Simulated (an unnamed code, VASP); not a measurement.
# P: VASP beside the unnamed code, part 2 of 2

Aim: how closely do two programs agree when they are given the same cell, functional and k mesh?

VASP 6.6.1 and the unnamed code.

So far: Set-up; the unnamed code: G0W0 gap, PBE.

In doubt: GW ran without a cut-off Coulomb interaction for the vacuum, so the values of those runs are not to be relied on.

## 3. VASP: G0W0 gap, PBE

Level of this step: G0W0 on PBE; plane waves and PAW (P_GW) (VASP).

The same cell, functional and mesh now go to VASP, with its own data sets and cutoff.

Lines of VASP's logs that name or quote its potential files are left out.

Contents of INCAR:

```
SYSTEM = P
PREC = Accurate
ENCUT = 300
ISMEAR = 0
SIGMA = 0.01
LREAL = .FALSE.
GGA = PE
NBANDS = 152
ALGO = EVGW0
NELMGW = 1
ENCUTGW = 90
NOMEGA = 48
PRECFOCK = Fast
NBANDSGW = 16
LWAVE = .FALSE.
LCHARG = .FALSE.
```

Contents of POSCAR:

```
P
1.0
    3.1002073000      0.0000000000      0.0000000000
   -1.5501036500      2.6848582788      0.0000000000
    0.0000000000      0.0000000000      9.0000000000
P
2
Direct
    0.3333333333      0.6666666667      0.4290453371
    0.6666666667      0.3333333333      0.5709546629
```

Contents of KPOINTS:

```
Automatic mesh
0
Gamma
9 9 1
0 0 0
```

The projector-augmented-wave data sets are P_GW (PBE family, release 64).

Command:

```sh
mpirun -np 8 vasp_std
```

Numbers of over 12 decimals in the logs are rounded to 6 here.

What it wrote:

```text
[banner, memory and clock lines left out]
running    8 mpi-ranks, on    1 nodes
 distrk:  each k-point on    8 cores,    1 groups
 distr:  one band on    1 cores,    8 groups

 POSCAR found type information on POSCAR P
 POSCAR found :  1 types and       2 ions
|                                                                             |
|           W    W    AA    RRRRR   N    N  II  N    N   GGGG   !!!           |
|           W    W   A  A   R    R  NN   N  II  NN   N  G    G  !!!           |
|           W    W  A    A  R    R  N N  N  II  N N  N  G       !!!           |
|           W WW W  AAAAAA  RRRRR   N  N N  II  N  N N  G  GGG   !            |
|           WW  WW  A    A  R   R   N   NN  II  N   NN  G    G                |
|           W    W  A    A  R    R  N    N  II  N    N   GGGG   !!!           |
|                                                                             |
|     For optimal performance we recommend to set                             |
|       NCORE = 2 up to number-of-cores-per-socket                            |
|     NCORE specifies how many cores store one orbital (NPAR=cpu/NCORE).      |
|     This setting can greatly improve the performance of VASP for DFT.       |
|     The default, NCORE=1 might be grossly inefficient on modern             |
|     multi-core architectures or massively parallel machines. Do your        |
|     Unfortunately you need to use the default for GW and RPA                |
|     calculations (for HF NCORE is supported but not extensively tested      |
|     yet).                                                                   |
|                                                                             |

|                                                                             |
|           W    W    AA    RRRRR   N    N  II  N    N   GGGG   !!!           |
|           W    W   A  A   R    R  NN   N  II  NN   N  G    G  !!!           |
|           W    W  A    A  R    R  N N  N  II  N N  N  G       !!!           |
|           W WW W  AAAAAA  RRRRR   N  N N  II  N  N N  G  GGG   !            |
|           WW  WW  A    A  R   R   N   NN  II  N   NN  G    G                |
|           W    W  A    A  R    R  N    N  II  N    N   GGGG   !!!           |
|                                                                             |
|     The default for ENCUTGWSOFT is different in this version of VASP.       |
|     please manually set ENCUTGWSOFT =90 in the INCAR file.                  |
|                                                                             |

 LDA part: xc-table for (Slater+PW92), standard interpolation
 found WAVECAR, reading the header
 POSCAR, INCAR and KPOINTS ok, starting setup
 FFT: planning ... GRIDC
 FFT: planning ... GRID_SOFT
 FFT: planning ... GRID
 reading WAVECAR
 the WAVECAR file was read successfully
 initial charge from wavefunction

 The Fermi energy was updated, please check that it is located mid-gap
 values below the HOMO (VB) or above the LUMO (CB) will cause erroneous energies
 E-fermi :   0.5629

 calculate exact exchange contribution
 the WAVEDER file was read successfully
energies w=
    0.000    0.000    0.455    0.000    0.908    0.000    1.358    0.000
    1.802    0.000    2.240    0.000    2.670    0.000    3.093    0.000
    3.508    0.000    3.916    0.000    4.316    0.000    4.709    0.000
    5.097    0.000    5.481    0.000    5.861    0.000    6.239    0.000
    6.616    0.000    6.994    0.000    7.375    0.000    7.760    0.000
    8.152    0.000    8.552    0.000    8.964    0.000    9.388    0.000
    9.830    0.000   10.291    0.000   10.777    0.000   11.291    0.000
   11.840    0.000   12.430    0.000   13.068    0.000   13.767    0.000
   14.536    0.000   15.393    0.000   16.356    0.000   17.453    0.000
   18.717    0.000   20.196    0.000   21.953    0.000   24.082    0.000
   26.718    0.000   30.071    0.000   34.481    0.000   40.537    0.000
   49.359    0.000   63.365    0.000   88.931    0.000  150.066    0.000
 responsefunction array rank=     160
 LDA part: xc-table for (Slater+PW92), standard interpolation

 allocating   6 responsefunctions rank=   160
 shmem allocating  48 responsefunctions rank=   160
 response function shared by NCSHMEM nodes    1
 Doing            6  frequencies on each core in blocks of           48
NQ=   1    0.0000    0.0000    0.0000,
|.........|.........|.........|.........|.........|.........|.........|.........
 performed        177000 updates of chi_q(r,r)
 total number of BLAS operations         32.37 Gflops
NQ=   2    0.1111    0.0000    0.0000,
|.........|.........|.........|.........|.........|.........|.........|.........
 performed        602000 updates of chi_q(r,r)
 total number of BLAS operations        106.93 Gflops
NQ=   3    0.2222   -0.0000    0.0000,
|.........|.........|.........|.........|.........|.........|.........|.........
 performed       1027000 updates of chi_q(r,r)
 total number of BLAS operations        177.51 Gflops
NQ=   4    0.3333    0.0000    0.0000,
|.........|.........|.........|.........|.........|.........|.........|.........
 performed       1452000 updates of chi_q(r,r)
 total number of BLAS operations        250.07 Gflops
NQ=   5    0.4444   -0.0000    0.0000,
|.........|.........|.........|.........|.........|.........|.........|.........
 performed       1877000 updates of chi_q(r,r)
 total number of BLAS operations        320.66 Gflops
NQ=   6    0.1111    0.1111    0.0000,
|.........|.........|.........|.........|.........|.........|.........|.........
 performed       2302000 updates of chi_q(r,r)
 total number of BLAS operations        400.34 Gflops
NQ=   7    0.2222    0.1111    0.0000,
|.........|.........|.........|.........|.........|.........|.........|.........
 performed       2815000 updates of chi_q(r,r)
 total number of BLAS operations        491.47 Gflops
NQ=   8    0.3333    0.1111    0.0000,
|.........|.........|.........|.........|.........|.........|.........|.........
 performed       3328000 updates of chi_q(r,r)
 total number of BLAS operations        577.76 Gflops
NQ=   9    0.4444    0.1111    0.0000,
|.........|.........|.........|.........|.........|.........|.........|.........
 performed       3753000 updates of chi_q(r,r)
 total number of BLAS operations        642.59 Gflops
NQ=  10    0.2222    0.2222    0.0000,
|.........|.........|.........|.........|.........|.........|.........|.........
 performed       4178000 updates of chi_q(r,r)
 total number of BLAS operations        715.15 Gflops
NQ=  11    0.3333    0.2222    0.0000,
|.........|.........|.........|.........|.........|.........|.........|.........
 performed       4691000 updates of chi_q(r,r)
 total number of BLAS operations        792.18 Gflops
NQ=  12    0.3333    0.3333    0.0000,
|.........|.........|.........|.........|.........|.........|.........|.........
 performed       4921000 updates of chi_q(r,r)
 total number of BLAS operations        821.52 Gflops
 resolving degeneracies of screened two electron integrals

 calculate QP shifts <psi_nk| G(iteration)W_0 |psi_nk>: iteration 1
 entering main loop
```

OUTCAR, selected parts (step 3):

```text
ion  position               nearest neighbor table
   1  0.333  0.667  0.429-   2 2.20   2 2.20   2 2.20
   2  0.667  0.333  0.571-   1 2.20   1 2.20   1 2.20

  LATTYP: Found a hexagonal cell.
 ALAT       =     3.1002073000
 C/A-ratio  =     2.9030316779

 Subroutine GETGRP returns: Found 12 space group operations
 (whereof 12 operations were pure point group operations)

The static configuration has the point symmetry D_3d.

 Found     12 irreducible k-points:

   k-points           NKPTS =     12   k-points in BZ     NKDIM =     81   number of bands    NBANDS=    152

   dimension x,y,z NGX =    18 NGY =   18 NGZ =   54
   dimension x,y,z NGXF=    36 NGYF=   36 NGZF=  108

   ENCUT  =  300.0 eV  22.05 Ry    4.70 a.u.   4.38  4.38 12.71*2*pi/ulx,y,z

   NELECT =      10.0000    total number of electrons

  energy-cutoff  :      300.00
  volume of cell :       74.91
      direct lattice vectors                 reciprocal lattice vectors
     3.100207300  0.000000000  0.000000000     0.322559075  0.186229569  0.000000000
    -1.550103650  2.684858279  0.000000000     0.000000000  0.372459138  0.000000000
     0.000000000  0.000000000  9.000000000     0.000000000  0.000000000  0.111111111

 k-points in reciprocal lattice and weights: Automatic mesh
   0.00000000  0.00000000  0.00000000       0.012
   0.11111111  0.00000000  0.00000000       0.074
   0.22222222 -0.00000000  0.00000000       0.074
   0.33333333  0.00000000  0.00000000       0.074
   0.44444444 -0.00000000  0.00000000       0.074
   0.11111111  0.11111111  0.00000000       0.074
   0.22222222  0.11111111  0.00000000       0.148
   0.33333333  0.11111111  0.00000000       0.148
   0.44444444  0.11111111  0.00000000       0.074
   0.22222222  0.22222222  0.00000000       0.074
   0.33333333  0.22222222  0.00000000       0.148
   0.33333333  0.33333333  0.00000000       0.025

 E-fermi :   0.5629

 QP shifts <psi_nk| G(iteration)W_0 |psi_nk>: iteration 1
 for sc-GW calculations column KS-energies equals QP-energies in previous step
 and V_xc(KS)=  KS-energies - (<T + V_ion + V_H > + <T+V_H+V_ion>^1  + <V_x>^1)
 k-point   1 :       0.0000    0.0000    0.0000
  band No.  KS-energies  QP-energies   sigma(KS)   V_xc(KS)     V^pw_x(r,r')   Z            occupation Imag(sigma)
    ...
      2      -7.6817      -8.1570     -11.7225     -11.0403     -16.5490       0.6968       2.0000       0.7307
      3      -1.6570      -2.4113     -11.0833     -10.0640     -12.9807       0.7401       2.0000       0.0809
      4       0.0193      -0.3476     -13.6874     -13.2216     -14.4392       0.7878       2.0000       0.0436
      5       0.0193      -0.3476     -13.6874     -13.2216     -14.4392       0.7878       2.0000       0.0436
      6       4.0164       4.6949     -11.3057     -12.1992      -7.1075       0.7594       0.0000      -0.0754
      7       4.0164       4.6949     -11.3057     -12.1992      -7.1075       0.7594       0.0000      -0.0754
      8       4.8922       5.6781     -11.6118     -12.6157      -7.1893       0.7828       0.0000      -0.0766
      9       4.9866       4.8944      -2.9960      -2.8900      -0.8924       0.8707       0.0000      -0.0466
    ...

 k-point   2 :       0.1111    0.0000    0.0000
  band No.  KS-energies  QP-energies   sigma(KS)   V_xc(KS)     V^pw_x(r,r')   Z            occupation Imag(sigma)
    ...
      2      -7.4878      -7.9644     -11.7752     -11.0951     -16.5054       0.7007       2.0000       0.6879
      3      -1.5976      -2.0222     -13.3615     -12.8097     -14.6857       0.7693       2.0000       0.0703
      4      -1.4922      -2.2259     -11.2466     -10.2634     -13.0210       0.7464       2.0000       0.0745
      5      -0.5087      -0.8967     -13.5484     -13.0532     -14.4479       0.7836       2.0000       0.0485
      6       3.4955       4.1391     -11.1369     -11.9743      -7.1370       0.7686       0.0000      -0.0630
      7       4.6487       5.3274     -11.4628     -12.3734      -6.9547       0.7454       0.0000      -0.1104
      8       5.1853       5.1195      -3.2555      -3.1792      -1.0587       0.8637       0.0000      -0.0504
      9       5.5282       5.6858      -5.2218      -5.4138      -1.9946       0.8211       0.0000      -0.0714
    ...

 k-point   3 :       0.2222   -0.0000    0.0000
  band No.  KS-energies  QP-energies   sigma(KS)   V_xc(KS)     V^pw_x(r,r')   Z            occupation Imag(sigma)
    ...
      2      -7.0013      -7.4596     -12.0604     -11.4000     -16.5495       0.6939       2.0000       0.5782
      3      -4.1712      -4.6707     -13.0668     -12.3953     -15.5699       0.7439       2.0000       0.1658
      4      -1.4195      -1.8550     -13.4401     -12.8779     -14.6860       0.7746       2.0000       0.0585
      5      -1.0957      -1.7905     -11.4954     -10.5708     -13.0093       0.7514       2.0000       0.0610
      6       2.3381       2.9124     -10.8126     -11.5497      -7.2161       0.7792       0.0000      -0.0449
      7       4.9419       5.3609      -8.6419      -9.1740      -4.6523       0.7873       0.0000      -0.1005
      8       5.4004       6.0742     -11.3852     -12.3052      -6.4259       0.7324       0.0000      -0.1772
      9       6.1694       6.2951      -4.9935      -5.1453      -1.9572       0.8283       0.0000      -0.0985
    ...

 k-point   4 :       0.3333    0.0000    0.0000
  band No.  KS-energies  QP-energies   sigma(KS)   V_xc(KS)     V^pw_x(r,r')   Z            occupation Imag(sigma)
    ...
      2      -7.5329      -7.9348     -13.1110     -12.5464     -17.5717       0.7118       2.0000       0.5286
      3      -5.2501      -5.8563     -12.0220     -11.1872     -15.2169       0.7263       2.0000       0.2916
      4      -2.1460      -2.6178     -13.4019     -12.7881     -14.9313       0.7688       2.0000       0.0675
      5      -0.9977      -1.6145     -12.2064     -11.3875     -13.5821       0.7531       2.0000       0.0575
      6       1.4812       1.9727     -10.2087     -10.8319      -6.9004       0.7888       0.0000      -0.0372
      7       3.3898       3.8772      -9.6295     -10.2514      -5.6646       0.7837       0.0000      -0.0658
      8       5.3896       6.0506     -11.0679     -11.9680      -6.1174       0.7343       0.0000      -0.1792
      9       6.5807       6.8973      -7.2348      -7.6327      -3.3780       0.7957       0.0000      -0.1608
    ...

[... 4 further parts left out ...]
```

## 4. Comparison

Known differences besides the PAW data sets themselves: the two programs' PAW sets differ in cores and partial waves, which matters most in GW; the cutoff is 420 eV in the unnamed code and 300 eV in VASP; VASP leaves aspherical gradient terms in its spheres out (LASPH is not set), the unnamed code keeps them; the unnamed code integrates over frequency by contour deformation, VASP on a grid of NOMEGA points. Total energies have different zeros and are not compared.

Both answers:

| quantity | unnamed code | VASP | difference |
| --- | --- | --- | --- |
| G0W0 gap on the mesh (eV) | 1.89 | 1.91 | -0.02 |
| PBE gap under it (eV) | 1.09 | 1.09 | 0.00 |

## 5. Outcome

```json
{
 "difference in G0W0 gap on the mesh (G0W0 gap, PBE)": "-0.019 eV"
}
```

The difference in G0W0 gap on the mesh is -0.019 eV (G0W0 gap, PBE), within the 0.15 eV picked in this series as the mark of a large difference. Differences of this kind measure data sets and numerical settings, not the functional's error against experiment.

[Lines on the potential files, build, host, timing and source positions are cut from VASP's logs without a mark.]

[Logs are printed without paths, hosts, clocks, repeated set-up lines and the standing remarks that a program may print on its own settings, such as how far it seeks lower states.]

[Hosts, paths, dates, database ids (printed as entryN), source tags and the programs' standing remarks are cut or masked in the printed files.]
